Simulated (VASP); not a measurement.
Cost and result of VASP (PAW) for the lattice constant a of TaC (rock salt). Static lattice. The cost counts the five points of the equation of state, with the same mesh and cut-off for every level. LDA ran on LDA potentials, all other levels on PBE potentials. With PBE it took about 3 core-minutes. Times come from single runs on busy shared machines, so they are rough: good to a factor of about 2.

Unless said otherwise, spin-orbit coupling is left out, though it shifts the bands of the heavy elements here.

```
level     k-mesh  cut-off (eV)  lattice constant a (Å)         cost over PBE
------  --------  ------------  ----------------------  --------------------
revPBE  14×14×14           520                   4.493  within a factor of 2
PW91    14×14×14           520                       ?  within a factor of 2
LDA     14×14×14           520                   4.422  within a factor of 2
PBE     14×14×14           520                   4.479             reference
TPSS    14×14×14           520                   4.473         about 5 times
MS2     14×14×14           520                   4.448         about 5 times
r2SCAN  14×14×14           520                   4.468         about 6 times
SCAN    14×14×14           520                       ?         about 6 times
```

What belongs in the gaps?

- PW91, lattice constant a (Å): 4.486
- SCAN, lattice constant a (Å): 4.447

Not every level that was run is shown.

The compound is TaC in the rock salt structure.
